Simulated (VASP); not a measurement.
A cell of CsBr (CsCl type) near equilibrium:

```yaml
crystal:
  lattice:
    - [4.38646, 0.00000, 0.00000]
    - [0.00000, 4.38646, 0.00000]
    - [0.00000, 0.00000, 4.38646]
  atoms:
    - { symbol: Cs, position: [0.00000, 0.00000, 0.00000] }
    - { symbol: Br, position: [0.50000, 0.50000, 0.50000] }
```

Method: PBE GGA, VASP's PBE PAW potentials (set 64) (plane waves; VASP).

Unless said otherwise, spin-orbit coupling is left out, though it shifts the bands of the heavy elements here.

| run | ΔE (meV/atom) | σxx | σyy | σzz | largest shear component, with its sign (GPa) | largest force (eV/Å) | gap (eV) |
|---|---|---|---|---|---|---|---|
| as it is | 0.0 | 0.06 | 0.06 | 0.06 | 0.00 | 0.000 | 4.25 |
| after one change | 0.8 | 0.08 | 0.07 | 0.08 | 0.00 | 0.044 | 4.25 |
Stress is in GPa, positive when the cell is compressed; gaps are those on the k-mesh, and 0.00 means metallic.

### Question
What was changed between the two runs?
(A) biaxial strain of +2.0 % in the xz plane
(B) biaxial strain of -4.0 % in the xy plane
(C) atom 2 (Br) moved by 0.075 Å along y
(D) biaxial strain of -1.5 % in the yz plane

### Answer
C, atom 2 (Br) moved by 0.075 Å along y

The compound is CsBr in the CsCl type structure.
